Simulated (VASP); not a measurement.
```yaml
crystal:
  lattice:
    - [1.81581, -3.14508, 0.00000]
    - [1.81581, 3.14508, 0.00000]
    - [0.00000, 0.00000, 5.49586]
  atoms:
    - { symbol: Mn, position: [0.00000, 0.00000, 0.50000], spin: 3.0 }
    - { symbol: Mn, position: [0.00000, 0.00000, 0.00000], spin: 3.0 }
    - { symbol: As, position: [0.33333, 0.66667, 0.25000], spin: -0.1 }
    - { symbol: As, position: [0.66667, 0.33333, 0.75000], spin: -0.1 }
```

These are TPSS meta-GGA, VASP's PBE PAW potentials (set 64) (plane waves; VASP) values and carry that method's errors. Numerical set-up: 520 eV cut-off, 11×11×6 Γ-centred mesh, tetrahedra with Blöchl corrections, potentials Mn_pv As.

The cores are frozen, which limits the accuracy of field gradients.

Task: Give the principal components of the electric field gradient (V/Å²) and the asymmetry η at each nucleus.

Result: 
| atom | Vxx | Vyy | Vzz | η |
|---|---|---|---|---|
| Mn1 | 22.2 | 22.2 | -44.4 | 0.00 |
| Mn2 | 22.2 | 22.2 | -44.4 | 0.00 |
| As3 | -9.1 | -9.1 | 18.2 | 0.00 |
| As4 | -9.1 | -9.1 | 18.2 | 0.00 |

The compound is MnAs in the NiAs type structure. It was relaxed first, which changed the volume by -8 %.
